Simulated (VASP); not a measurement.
These are PBE GGA, VASP's PBE PAW potentials (set 64) (plane waves; VASP) values and carry that method's errors.

A VASP calculation is set up with these files.

File KPOINTS:
```
K-points
0
gamma
5 5 5
```

**INCAR**
```
! general
SYSTEM =TlCl
PREC   =Accurate
ENCUT  =400   ! plane-wave cut-off (eV)
LREAL  =.False.   ! projection in real space or not
LASPH  =.True.   ! aspherical one-centre terms

! electronic loop
EDIFF  =1E-6
NELM   =100   ! most electronic steps
ALGO   =Normal   ! blocked Davidson
LMAXMIX=4   ! l cut-off of mixed one-centre charges

! smearing
ISMEAR =0
SIGMA  =0.05

! functional
GGA    =PE

! ions
IBRION =2
NSW    =40   ! most ionic steps
ISIF   =2   ! forces and stress, cell fixed
EDIFFG =-0.01   ! ionic stop

! output
LWAVE  =.False.
LCHARG =.False.
```

### POSCAR
```
TlCl
1.0
  3.8400000000   0.0000000000   0.0000000000
  0.0000000000   3.8400000000   0.0000000000
  0.0000000000   0.0000000000   3.8400000000
Tl Cl
1 1
Direct
  0.0312500000   0.0130208333   0.0000000000
  0.5000000000   0.5000000000   0.5000000000
```

POTCAR, in this order: Tl_d Cl (PBE.64 set). Program: vasp_std.

Output of the run:

**OUTCAR**
```
 ion  position               nearest neighbor table
   1  0.031  0.013  0.000-   2 3.23   2 3.23   2 3.29   2 3.29   2 3.37   2 3.37
   2  0.500  0.500  0.500-   1 3.23   1 3.23   1 3.29   1 3.29   1 3.37   1 3.37
  LATTYP: Found a simple cubic cell.
 ALAT       =     3.8400000000
 Subroutine PRICEL returns:
 Original cell was already a primitive cell.
 Subroutine GETGRP returns: Found  2 space group operations
The static configuration has the point symmetry C_1h.
The dynamic configuration has the point symmetry C_1h.
 Subroutine INISYM returns: Found  2 space group operations
 Subroutine IBZKPT returns following result:
 Found     39 irreducible k-points:

 Following reciprocal coordinates:
            Coordinates               Weight
  0.000000  0.000000  0.000000      1.000000
  0.200000  0.000000  0.000000      2.000000
  0.000000  0.200000  0.000000      2.000000
  0.000000  0.000000  0.200000      2.000000
  0.400000  0.000000  0.000000      2.000000
  0.000000  0.400000  0.000000      2.000000
  0.000000  0.000000  0.400000      2.000000
  0.200000  0.200000  0.000000      2.000000
  0.000000  0.200000  0.200000      4.000000
  0.200000  0.000000  0.200000      4.000000
 -0.200000  0.200000  0.000000      2.000000
  0.400000  0.200000  0.000000      2.000000
  0.000000  0.400000  0.200000      4.000000
  0.200000  0.000000  0.400000      4.000000
 -0.200000  0.400000  0.000000      2.000000
 -0.400000  0.000000  0.200000      4.000000
  0.000000  0.200000  0.400000      4.000000
  0.400000 -0.200000  0.000000      2.000000
  0.200000  0.400000  0.000000      2.000000
  0.400000  0.400000  0.000000      2.000000
  0.000000  0.400000  0.400000      4.000000
  0.400000  0.000000  0.400000      4.000000
 -0.400000  0.400000  0.000000      2.000000
  0.200000  0.200000  0.200000      4.000000
...
```

**OSZICAR**
```
       N       E                     dE             d eps       ncg     rms          rms(c)
DAV:   1     0.850137071956E+02    0.85014E+02   -0.89155E+03  1132   0.102E+03
DAV:   2    -0.303849742001E+01   -0.88052E+02   -0.85586E+02  1374   0.228E+02
DAV:   3    -0.638765877031E+01   -0.33492E+01   -0.33424E+01  1182   0.413E+01
DAV:   4    -0.641255678032E+01   -0.24898E-01   -0.24896E-01  1350   0.433E+00
DAV:   5    -0.641288730680E+01   -0.33053E-03   -0.33053E-03  1248   0.473E-01    0.325E+00
DAV:   6    -0.603178748263E+01    0.38110E+00   -0.76847E-01  1242   0.519E+00    0.210E+00
DAV:   7    -0.600571306034E+01    0.26074E-01   -0.16144E-01  1116   0.210E+00    0.127E+00
DAV:   8    -0.600521988787E+01    0.49317E-03   -0.22491E-02  1200   0.116E+00    0.202E-01
DAV:   9    -0.600472654744E+01    0.49334E-03   -0.23411E-03  1290   0.287E-01    0.991E-02
DAV:  10    -0.600492702606E+01   -0.20048E-03   -0.61165E-04  1140   0.141E-01    0.336E-02
DAV:  11    -0.600491866720E+01    0.83589E-05   -0.39766E-05  1386   0.481E-02    0.107E-02
DAV:  12    -0.600491892869E+01   -0.26148E-06   -0.46664E-06  1140   0.171E-02
   1 F= -.60049189E+01 E0= -.60049189E+01  d E =-.600492E+01
       N       E                     dE             d eps       ncg     rms          rms(c)
DAV:   1    -0.600499517097E+01   -0.76504E-04   -0.27000E-02  1092   0.108E+00    0.319E-02
DAV:   2    -0.600503651103E+01   -0.41340E-04   -0.42455E-04  1128   0.195E-01    0.982E-03
DAV:   3    -0.600503602263E+01    0.48841E-06   -0.48038E-06  1344   0.200E-02
   2 F= -.60050360E+01 E0= -.60050360E+01  d E =-.117094E-03
       N       E                     dE             d eps       ncg     rms          rms(c)
DAV:   1    -0.600500265621E+01    0.33855E-04   -0.24248E-01  1092   0.322E+00    0.933E-02
DAV:   2    -0.600537009536E+01   -0.36744E-03   -0.37737E-03  1122   0.583E-01    0.295E-02
DAV:   3    -0.600536622350E+01    0.38719E-05   -0.42941E-05  1350   0.597E-02    0.201E-02
DAV:   4    -0.600536225091E+01    0.39726E-05   -0.23875E-05  1134   0.284E-02    0.861E-03
DAV:   5    -0.600536256668E+01   -0.31577E-06   -0.33990E-06  1134   0.103E-02
   3 F= -.60053626E+01 E0= -.60053626E+01  d E =-.443638E-03
       N       E                     dE             d eps       ncg     rms          rms(c)
DAV:   1    -0.600446057179E+01    0.90168E-03   -0.97233E-01  1092   0.646E+00    0.190E-01
DAV:   2    -0.600594939649E+01   -0.14888E-02   -0.15286E-02  1104   0.117E+00    0.595E-02
DAV:   3    -0.600593358276E+01    0.15814E-04   -0.17359E-04  1350   0.121E-01    0.402E-02
DAV:   4    -0.600591731321E+01    0.16270E-04   -0.99021E-05  1140   0.576E-02    0.173E-02
DAV:   5    -0.600591857938E+01   -0.12662E-05   -0.14086E-05  1176   0.209E-02    0.557E-03
DAV:   6    -0.600591878264E+01   -0.20326E-06   -0.32716E-07   624   0.505E-03
   4 F= -.60059188E+01 E0= -.60059188E+01  d E =-.999854E-03
       N       E                     dE             d eps       ncg     rms          rms(c)
DAV:   1    -0.600084503966E+01    0.50735E-02   -0.38935E+00  1092   0.129E+01    0.378E-01
DAV:   2    -0.600680052322E+01   -0.59555E-02   -0.61067E-02  1104   0.234E+00    0.120E-01
DAV:   3    -0.600673555309E+01    0.64970E-04   -0.69280E-04  1332   0.241E-01    0.813E-02
DAV:   4    -0.600666930141E+01    0.66252E-04   -0.39591E-04  1122   0.115E-01    0.353E-02
DAV:   5    -0.600667455974E+01   -0.52583E-05   -0.56893E-05  1158   0.420E-02    0.114E-02
DAV:   6    -0.600667555913E+01   -0.99939E-06   -0.13860E-06  1016   0.999E-03
   5 F= -.60066756E+01 E0= -.60066756E+01  d E =-.175663E-02
       N       E                     dE             d eps       ncg     rms          rms(c)
DAV:   1    -0.598374453332E+01    0.22930E-01   -0.15627E+01  1092   0.260E+01    0.767E-01
DAV:   2    -0.600746983185E+01   -0.23725E-01   -0.24334E-01  1098   0.466E+00    0.246E-01
DAV:   3    -0.600720695409E+01    0.26288E-03   -0.27725E-03  1320   0.483E-01    0.166E-01
DAV:   4    -0.600694050186E+01    0.26645E-03   -0.15863E-03  1128   0.230E-01    0.717E-02
DAV:   5    -0.600696154060E+01   -0.21039E-04   -0.22342E-04  1146   0.836E-02    0.249E-02
DAV:   6    -0.600696585964E+01   -0.43190E-05   -0.57377E-06  1320   0.195E-02    0.106E-02
DAV:   7    -0.600696539609E+01    0.46354E-06   -0.38475E-06  1128   0.118E-02
   6 F= -.60069654E+01 E0= -.60069654E+01  d E =-.204647E-02
```

OUTCAR:
```
------------------------ aborting loop because EDIFF is reached ----------------------------------------
  FORCE on cell =-STRESS in cart. coord.  units (eV):
  Direction    XX          YY          ZZ          XY          YZ          ZX
  --------------------------------------------------------------------------------------
  Total        0.3690501      0.3689553      0.3688248      0.0006222      0.0000000      0.0000000
  in kB       10.4424453     10.4397635     10.4360707      0.0176052      0.0000000      0.0000000
  external PRESSURE =      10.4394265 kB  Pullay stress =       0.0000000 kB
  volume of cell :       56.62
      direct lattice vectors                 reciprocal lattice vectors
     3.840000000  0.000000000  0.000000000     0.260416667  0.000000000  0.000000000
     0.000000000  3.840000000  0.000000000     0.000000000  0.260416667  0.000000000
     0.000000000  0.000000000  3.840000000     0.000000000  0.000000000  0.260416667
  FREE ENERGIE OF THE ION-ELECTRON SYSTEM (eV)
  ---------------------------------------------------
  free  energy   TOTEN  =        -6.0069653961 eV

  energy  without entropy=       -6.0069653961  energy(sigma->0) =       -6.00696540

 reached required accuracy - stopping structural energy minimisation
```
(Selected blocks of OUTCAR.)

File CONTCAR:
```
TlCl
   1.00000000000000
     3.8399999999999999    0.0000000000000000    0.0000000000000000
     0.0000000000000000    3.8399999999999999    0.0000000000000000
     0.0000000000000000    0.0000000000000000    3.8399999999999999
  Tl              Cl
     1     1
Direct
     0.0126439434221313    0.0050212506344476    0.0000000000000000
     0.5186060565778686    0.5079995826655493    0.5000000000000000
```

File OUTCAR:
```
 val. band max:        2.3658047955   @ k =   0.0000   0.0000   0.4000

 cond. band min:       5.2829208851   @ k =   0.4000   0.0000   0.0000


 Fermi energy:         2.6390578517

 k-point     1 :       0.0000    0.0000    0.0000
  band No.  band energies     occupation
      1     -11.0893      2.00000
      2      -7.2621      2.00000
      3      -7.2620      2.00000
      4      -7.0203      2.00000
      5      -7.0203      2.00000
      6      -7.0202      2.00000
      7      -1.8810      2.00000
      8       1.1590      2.00000
      9       1.1592      2.00000
     10       1.1598      2.00000
     11      10.3957      0.00000
     12      10.4485      0.00000
     13      10.4694      0.00000
     14      10.5392      0.00000

 k-point     2 :       0.2000    0.0000    0.0000
  band No.  band energies     occupation
      1     -11.0074      2.00000
      2      -7.2571      2.00000
      3      -7.2023      2.00000
      4      -7.0480      2.00000
      5      -7.0480      2.00000
      6      -7.0176      2.00000
      7      -2.2017      2.00000
      8       1.2992      2.00000
      9       1.2992      2.00000
     10       1.4802      2.00000
     11       7.8199      0.00000
     12      10.0396      0.00000
     13      10.0409      0.00000
     14      10.7596      0.00000

 k-point     3 :       0.0000    0.2000    0.0000
  band No.  band energies     occupation
      1     -11.0074      2.00000
      2      -7.2571      2.00000
      3      -7.2023      2.00000
      4      -7.0480      2.00000
      5      -7.0479      2.00000
      6      -7.0177      2.00000
      7      -2.2020      2.00000
      8       1.2993      2.00000
      9       1.2993      2.00000
     10       1.4804      2.00000
     11       7.8209      0.00000
     12      10.0354      0.00000
     13      10.0406      0.00000
     14      10.7641      0.00000

 k-point     4 :       0.0000    0.0000    0.2000
  band No.  band energies     occupation
...
```

Unless said otherwise, spin-orbit coupling is left out, though it shifts the bands of the heavy elements here.

The compound is TlCl in the CsCl type structure. In the starting cell atoms are displaced from their ideal sites. This run relaxes the ions in a fixed cell. Symmetry was kept, so distortions that lower it aren't found.
